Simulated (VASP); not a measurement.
Calculation: LDA (Ceperley-Alder, Perdew-Zunger), VASP's LDA PAW potentials (set 64) (plane waves; VASP).

VASP input:

**KPOINTS**
```
Automatic mesh
0
Gamma
1 1 1
0 0 0
```

File POSCAR:
```
H atom
12.0
  1.0000000000   0.0000000000   0.0000000000
  0.0000000000   1.0416666667   0.0000000000
  0.0000000000   0.0000000000   1.0833333333
H
1
Cart
  0.0000000000   0.0000000000   0.0000000000
```

**INCAR**
```
SYSTEM = H atom
PREC = Normal
ENCUT = 520
EDIFF = 1E-6
NELM = 100
ALGO = Normal
LREAL = .FALSE.
LASPH = .TRUE.
ISMEAR = 0
SIGMA = 0.01
ISPIN = 2
MAGMOM = 1
LORBIT = 10
LWAVE = .TRUE.
LCHARG = .FALSE.
ISYM = 0
NUPDOWN = 1
```

POTCAR, in this order: H (LDA.64 set). Program: vasp_gam.

What VASP printed:

### OSZICAR
```
       N       E                     dE             d eps       ncg     rms          rms(c)
DAV:   1     0.570200655151E+00    0.57020E+00   -0.68198E+01    20   0.529E+01
DAV:   2    -0.856094107438E+00   -0.14263E+01   -0.14263E+01    30   0.108E+01
DAV:   3    -0.900551219313E+00   -0.44457E-01   -0.44457E-01    30   0.348E+00
DAV:   4    -0.900713486912E+00   -0.16227E-03   -0.16227E-03    30   0.158E-01
DAV:   5    -0.900713489705E+00   -0.27931E-08   -0.27922E-08    25   0.649E-04    0.589E-01
DAV:   6    -0.710607201846E+00    0.19011E+00   -0.18264E-04    30   0.478E-02    0.330E-01
DAV:   7    -0.828123717096E+00   -0.11752E+00   -0.53052E-04    20   0.676E-02    0.168E-01
DAV:   8    -0.886660723188E+00   -0.58537E-01   -0.85466E-04    25   0.832E-02    0.300E-02
DAV:   9    -0.887574441375E+00   -0.91372E-03   -0.96536E-06    30   0.130E-02    0.143E-02
DAV:  10    -0.892538935550E+00   -0.49645E-02   -0.15127E-05    20   0.115E-02    0.716E-03
DAV:  11    -0.895785813697E+00   -0.32469E-02   -0.18070E-05    20   0.119E-02    0.310E-03
DAV:  12    -0.895825907509E+00   -0.40094E-04   -0.21657E-06    20   0.356E-03    0.233E-03
DAV:  13    -0.896171819664E+00   -0.34591E-03   -0.68220E-06    20   0.642E-03    0.124E-03
DAV:  14    -0.896365736326E+00   -0.19392E-03   -0.17663E-06    20   0.329E-03    0.755E-04
DAV:  15    -0.896536082783E+00   -0.17035E-03   -0.12848E-06    25   0.262E-03    0.590E-04
DAV:  16    -0.896612524598E+00   -0.76442E-04   -0.16627E-06    20   0.303E-03    0.266E-04
DAV:  17    -0.896625920633E+00   -0.13396E-04   -0.48077E-07    25   0.167E-03    0.171E-04
DAV:  18    -0.896636798760E+00   -0.10878E-04   -0.11951E-07    20   0.921E-04    0.111E-04
DAV:  19    -0.896650585275E+00   -0.13787E-04   -0.99386E-08    20   0.810E-04    0.673E-05
DAV:  20    -0.896654579853E+00   -0.39946E-05   -0.19259E-08    20   0.362E-04    0.445E-05
DAV:  21    -0.896661219327E+00   -0.66395E-05   -0.26039E-09    20   0.158E-04    0.274E-05
DAV:  22    -0.896664163223E+00   -0.29439E-05   -0.24482E-09    20   0.142E-04    0.162E-05
DAV:  23    -0.896664308821E+00   -0.14560E-06   -0.86618E-10    20   0.767E-05
   1 F= -.89666431E+00 E0= -.89666431E+00  d E =-.228247E-12  mag=     1.0000
```

**OUTCAR**
```
------------------------ aborting loop because EDIFF is reached ----------------------------------------
  FORCE on cell =-STRESS in cart. coord.  units (eV):
  Direction    XX          YY          ZZ          XY          YZ          ZX
  --------------------------------------------------------------------------------------
  Total       -0.0089769     -0.0088248     -0.0088406     -0.0000000     -0.0000000     -0.0000000
  in kB       -0.0073757     -0.0072507     -0.0072637     -0.0000000     -0.0000000     -0.0000000
  external PRESSURE =      -0.0072967 kB  Pullay stress =       0.0000000 kB
  volume of cell :     1950.00
      direct lattice vectors                 reciprocal lattice vectors
    12.000000000  0.000000000  0.000000000     0.083333333  0.000000000  0.000000000
     0.000000000 12.500000000  0.000000000     0.000000000  0.080000000  0.000000000
     0.000000000  0.000000000 13.000000000     0.000000000  0.000000000  0.076923077
 POSITION                                       TOTAL-FORCE (eV/Angst)
 -----------------------------------------------------------------------------------
      0.00000      0.00000      0.00000        -0.000000     -0.000000      0.000000
 -----------------------------------------------------------------------------------
    total drift:                               -0.000000     -0.000000      0.000000
  FREE ENERGIE OF THE ION-ELECTRON SYSTEM (eV)
  ---------------------------------------------------
  free  energy   TOTEN  =        -0.8966643088 eV

  energy  without entropy=       -0.8966643088  energy(sigma->0) =       -0.89666431

 total charge

# of ion       s       p       d       tot
------------------------------------------
    1        0.362   0.000   0.000   0.362

 magnetization (x)

# of ion       s       p       d       tot
------------------------------------------
    1        0.362   0.000   0.000   0.362
```
(Selected blocks of OUTCAR.)

OUTCAR:
```
 val. band max:       -7.3096228347   @ k =   0.0000   0.0000   0.0000

 cond. band min:      -2.3817766580   @ k =   0.0000   0.0000   0.0000


 Fermi energy:        -7.2614173720

 spin component 1

 k-point     1 :       0.0000    0.0000    0.0000
  band No.  band energies     occupation
      1      -7.3096      1.00000
      2      -0.0972      0.00000
      3       0.5768      0.00000
      4       0.6247      0.00000
      5       0.6784      0.00000

 Fermi energy:        -7.7319298456

 spin component 2

 k-point     1 :       0.0000    0.0000    0.0000
  band No.  band energies     occupation
      1      -2.3818      0.00000
      2       0.0182      0.00000
      3       0.7059      0.00000
      4       0.7677      0.00000
      5       0.8378      0.00000
```

The atom is in its ground state: its one electron fills the spin-up 1s level.

The cell is a free atom in a box.
